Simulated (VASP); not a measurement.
Level of theory: LDA (Ceperley-Alder, Perdew-Zunger), VASP's LDA PAW potentials (set 64) (plane waves; VASP 6.6.1). Each cell was relaxed at this level.

Task: Which of these has an unstable (imaginary) mode at Γ?
(A) PbClF, P2_1 (4)
(B) BeCl2, Ibam (72)
(C) AlClO, Pmmn (59)
(D) Si, Fd-3m (227)

Result: A, PbClF, P2_1 (4). This monoclinic cell is not the known tetragonal matlockite structure of PbClF (P4/nmm), so the instability is that of this cell only. Its optical Γ-point modes are 63i, 47i, 45, 49, 63, 65, 78, 102, 118, 132, 196, 203, 205, 216, 219 cm⁻¹.
